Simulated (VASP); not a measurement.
These are LDA (Ceperley-Alder, Perdew-Zunger), VASP's LDA PAW potentials (set 64) (plane waves; VASP) values and carry that method's errors.

VASP ran on this input.

File KPOINTS:
```
Automatic mesh
0
gamma
  10 10 10
```

**POSCAR**
```
Ag2S
1
   -0.0000000000     3.0046759172     3.0046759172
    3.0046759172    -0.0000000000     3.0046759172
    3.0046759172     3.0046759172    -0.0000000000
Ag S
2 1
Direct
  0.7500000000   0.7500000000   0.7500000000
  0.2500000000   0.2500000000   0.2500000000
  0.0000000000   0.0000000000   0.0000000000
```

INCAR:
```
# general
SYSTEM =Ag2S
PREC   =Accurate
ENCUT  =400   # plane-wave cut-off (eV)
LREAL  =F
LASPH  =T

# electronic loop
EDIFF  =1E-7
NELM   =100
ALGO   =Normal   # blocked Davidson
LMAXMIX=4

# smearing
ISMEAR =-5

# ions
ISIF   =2   # forces and stress, cell fixed

# output
LWAVE  =F
LCHARG =T
LORBIT =11   # lm-projected
NEDOS  =601   # DOS grid

# other
LEFG   =T
```

POTCAR, in this order: Ag S (LDA.64 set). Program: vasp_std.

Question: What will the output report for the number of irreducible k-points (NKPTS), number of bands (NBANDS), largest plane-wave count, number of space-group operations, FFT grid (NGX, NGY, NGZ)?

Answer: 
number of irreducible k-points (NKPTS): 47
number of bands (NBANDS): 18
largest plane-wave count: 998
number of space-group operations: 48
FFT grid (NGX, NGY, NGZ): 28 × 28 × 28

The structure comes from a computed database's Ag2S entry (Fm-3m); how it stands against other phases isn't given here. It was relaxed first, which changed the volume by -11 %.
